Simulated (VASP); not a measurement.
# SiHClO: screened Coulomb integrals of an active space by constrained RPA, by functional

SiHClO, molecule in box, 4 atoms in the cell.

| Functional | Screened Coulomb integral, mean over all pairs of target states (eV) | Bare Coulomb integral, mean over all pairs (eV) | Screened exchange between different states, mean (eV) | Bare exchange between different states, mean (eV) | Time (s) |
|---|---|---|---|---|---|
| PBE | 7.20 | 8.91 | 0.73 | 1.20 | 193 |
| LDA | 7.21 | 8.93 | 0.73 | 1.20 | 97 |
| r2SCAN | 7.42 | 9.04 | 0.79 | 1.26 | 311 |
| PBE0 | 7.41 | 8.86 | 0.79 | 1.21 | 255 |

## Input of the first row

INCAR.step1:
```
SYSTEM = SiHClO
ALGO = Normal ; EDIFF = 1E-7
ENCUT = 420 ; GGA = PE
ISMEAR = -1 ; LASPH = .True.
LCHARG = .False. ; LWAVE = .True.
NELM = 150 ; PREC = Accurate
SIGMA = 0.02
```

INCAR.step2, as INCAR.step1 but for:
```
- NELM = 150
+ LOPTICS = .True.
+ NBANDS = 400
+ NELM = 40
+ NELMIN = 12
```

INCAR.step3:
```
SYSTEM = SiHClO
ALGO = CRPA ; ENCUT = 420
ENCUTGW = 80 ; GGA = PE
ISMEAR = -1 ; LASPH = .True.
LCHARG = .False. ; LOCALIZED_BASIS = BLOCH
LWAVE = .False. ; NBANDS = 400
NCRPA_BANDS = 9 10 ; NTARGET_STATES = 9 10
PREC = Accurate ; PRECFOCK = Fast
SIGMA = 0.02
```

KPOINTS:
```
k-points
0
Gamma
  1 1 1
```

POSCAR:
```
SiHClO
1.0
   11.5700000000      0.0000000000      0.0000000000
    0.0000000000     10.7700000000      0.0000000000
    0.0000000000      0.0000000000     10.4300000000
O Si Cl H
1 1 1 1
Direct
    0.3887597300      0.5329480000      0.4767785300
    0.4300389000      0.4178226600      0.5684084400
    0.6112402700      0.4260585000      0.5467785200
    0.4450259300      0.5821773400      0.4315915600
```

Commands (each step's output is kept before the next begins):
```
cat potpaw_PBE.64/O_GW/POTCAR potpaw_PBE.64/Si_GW/POTCAR potpaw_PBE.64/Cl_GW/POTCAR potpaw_PBE.64/H_GW/POTCAR > POTCAR
cp INCAR.step1 INCAR
mpirun -np 8 vasp_std > vasp.out
cp INCAR.step2 INCAR
mpirun -np 8 vasp_std > vasp.out
cp INCAR.step3 INCAR
mpirun -np 8 vasp_std > vasp.out
```

Changes of the last row against the first:
```
(all steps)
+ LHFCALC = True
+ AEXX = 0.25
```

VASP 6.6.1 took 193 s on 8 cores (Intel Xeon Platinum 8488C (Sapphire Rapids)), a shared host.
